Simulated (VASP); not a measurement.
OSZICAR of a VASP run on Pt3Ti (L1_2):

OSZICAR:
```
       N       E                     dE             d eps       ncg     rms          rms(c)
DAV:   1     0.336811633884E+03    0.33681E+03   -0.18178E+04  3200   0.150E+03
DAV:   2    -0.345547572992E+01   -0.34027E+03   -0.33322E+03  3499   0.403E+02
DAV:   3    -0.318101425355E+02   -0.28355E+02   -0.27336E+02  4639   0.102E+02
DAV:   4    -0.326163139859E+02   -0.80617E+00   -0.80296E+00  3822   0.182E+01
DAV:   5    -0.326416920877E+02   -0.25378E-01   -0.25363E-01  4595   0.319E+00    0.215E+01
DAV:   6    -0.308968754019E+02    0.17448E+01   -0.22664E+01  4523   0.333E+01    0.144E+01
DAV:   7    -0.303905625215E+02    0.50631E+00   -0.30973E+01  4618   0.339E+01    0.103E+01
DAV:   8    -0.296338725721E+02    0.75669E+00   -0.16657E+00  4517   0.101E+01    0.452E+00
DAV:   9    -0.295006937759E+02    0.13318E+00   -0.14794E+00  4745   0.706E+00    0.147E+00
DAV:  10    -0.294954446000E+02    0.52492E-02   -0.54177E-02  3855   0.197E+00    0.111E+00
DAV:  11    -0.294837877019E+02    0.11657E-01   -0.45574E-02  4627   0.147E+00    0.345E-01
DAV:  12    -0.294830731854E+02    0.71452E-03   -0.28404E-03  4708   0.307E-01    0.149E-01
DAV:  13    -0.294829764820E+02    0.96703E-04   -0.14233E-03  4758   0.249E-01    0.629E-02
DAV:  14    -0.294829479174E+02    0.28565E-04   -0.10502E-04  4056   0.921E-02    0.192E-02
DAV:  15    -0.294829464894E+02    0.14281E-05   -0.11443E-05  4376   0.254E-02    0.634E-03
DAV:  16    -0.294829469123E+02   -0.42292E-06   -0.12259E-06  2208   0.834E-03
   1 F= -.29482947E+02 E0= -.29483026E+02  d E =0.237929E-03
```

### Question
Which electronic solver shows in the log?

### Answer
It is blocked Davidson (ALGO = Normal, or the opening steps of other solvers). The INCAR had ALGO = Normal.

### Question
Can the final energy be trusted as converged?

### Answer
The run converged. It stopped with EDIFF = 1E-6, NELM = 100 (PBE GGA, plane waves, VASP's PBE PAW potentials (set 64)).

The compound is Pt3Ti in a distorted L1_2 structure. The cubic cell is strained to an orthorhombic one (a = 4.03, b = 3.82, c = 3.93 Å), one Pt atom is displaced slightly from its ideal site, and nothing was relaxed.
